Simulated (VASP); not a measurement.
Here is the system:

```
CELL_PARAMETERS angstrom
      3.79760     0.00000     0.00000
      0.00000     3.79760     0.00000
      0.00000     0.00000     3.79766
ATOMIC_POSITIONS crystal
  Ba 0.00000 0.00000 0.99301
  Ti 0.50000 0.50000 0.49344
  O  0.50000 0.50000 0.99267
  O  0.00000 0.50000 0.49244
  O  0.50000 0.00000 0.49244
```

Computed with LDA (Ceperley-Alder, Perdew-Zunger), VASP's LDA PAW potentials (set 64) (plane waves; VASP 6.6.1). Run with 620 eV cut-off, 6×6×6 Γ-centred mesh, Gaussian smearing of 0.050 eV, potentials Ba_sv Ti_sv O.

Energy and stress use the plane-wave basis of the starting cell.

**Question.** The ions, cell shape and volume at an external pressure of 45.0 GPa are relaxed. Predict the relaxed structure.

**Answer.** 
```
CELL_PARAMETERS angstrom
      3.74312     0.00000     0.00000
      0.00000     3.74312     0.00000
      0.00000     0.00000     3.74318
ATOMIC_POSITIONS crystal
  Ba 0.00000 0.00000 0.99300
  Ti 0.50000 0.50000 0.49341
  O  0.50000 0.50000 0.99268
  O  0.00000 0.50000 0.49246
  O  0.50000 0.00000 0.49246
```
Space group Pm-3m (221), at a tolerance of 0.03 Å.

**Question.** How do energy and volume change from the first to the last step?

**Answer.** The energy (σ→0) changes by +107.7 meV/atom and the volume by -4.2 %, in 4 ionic steps.

| step | E(σ→0) (eV) | max force (eV/Å) | pressure (GPa) | volume (Å³) |
|---|---|---|---|---|
| 1 | -43.5741 | 0.011 | 29.84 | 54.77 |
| 2 | -40.6882 | 0.031 | 96.65 | 46.96 |
| 3 | -43.0597 | 0.015 | 44.30 | 52.53 |
| 4 | -43.0358 | 0.015 | 44.92 | 52.45 |

The compound is BaTiO3, a perovskite first set up in its tetragonal form; under this pressure the cell is cubic within the tolerance. This run relaxes it under an external pressure of 45 GPa. Symmetry was kept, so distortions that lower it aren't found.
